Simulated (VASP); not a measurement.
Data:

```
CELL_PARAMETERS angstrom
      5.40765     0.00000     0.00000
      0.00000     5.40765     0.00000
      0.00000     0.00000    19.82330
ATOMIC_POSITIONS crystal
  Rh 0.25000 0.25000 0.35533
  Rh 0.75000 0.25000 0.35533
  Rh 0.25000 0.75000 0.35533
  Rh 0.75000 0.75000 0.35533
  Rh 0.00000 0.00000 0.45178
  Rh 0.50000 0.00000 0.45178
  Rh 0.00000 0.50000 0.45178
  Rh 0.50000 0.50000 0.45178
  Rh 0.25000 0.25000 0.54822
  Rh 0.75000 0.25000 0.54822
  Rh 0.25000 0.75000 0.54822
  Rh 0.75000 0.75000 0.54822
  Rh 0.00000 0.00000 0.64467
  Rh 0.50000 0.00000 0.64467
  Rh 0.00000 0.50000 0.64467
  Rh 0.50000 0.50000 0.64467
  Cl 0.00000 0.00000 0.76853
```

All values below come from PBE GGA, VASP's PBE PAW potentials (set 64) (plane waves; VASP 6.6.1). Numerical set-up: PREC = Normal, EDIFF = 1E-5, 400 eV cut-off, 5×5×1 Γ-centred mesh, first-order Methfessel-Paxton smearing of 0.10 eV, potentials Rh Cl.

### Question
The ions are relaxed. What does this cell relax into?

### Answer

```
CELL_PARAMETERS angstrom
      5.40765     0.00000     0.00000
      0.00000     5.40765     0.00000
      0.00000     0.00000    19.82330
ATOMIC_POSITIONS crystal
  Rh 0.24935 0.24935 0.35912
  Rh 0.75065 0.24935 0.35912
  Rh 0.24935 0.75065 0.35912
  Rh 0.75065 0.75065 0.35912
  Rh 0.00000 0.00000 0.45250
  Rh 0.50000 0.00000 0.45216
  Rh 0.00000 0.50000 0.45216
  Rh 0.50000 0.50000 0.45139
  Rh 0.24994 0.24994 0.54911
  Rh 0.75006 0.24994 0.54911
  Rh 0.24994 0.75006 0.54911
  Rh 0.75006 0.75006 0.54911
  Rh 0.00000 0.00000 0.64334
  Rh 0.50000 0.00000 0.64253
  Rh 0.00000 0.50000 0.64253
  Rh 0.50000 0.50000 0.64243
  Cl 0.00000 0.00000 0.75655
```

### Question
How much energy does the relaxation gain?

### Answer
The energy (σ→0) changes by -18.4 meV/atom, in 12 ionic steps.

The cell is a thin slab with vacuum, built from Rh (fcc): (100) face, Cl adsorbed on top of a Rh atom. Symmetry holds the Cl above that atom, so the relaxation can't show whether another site is lower in energy.
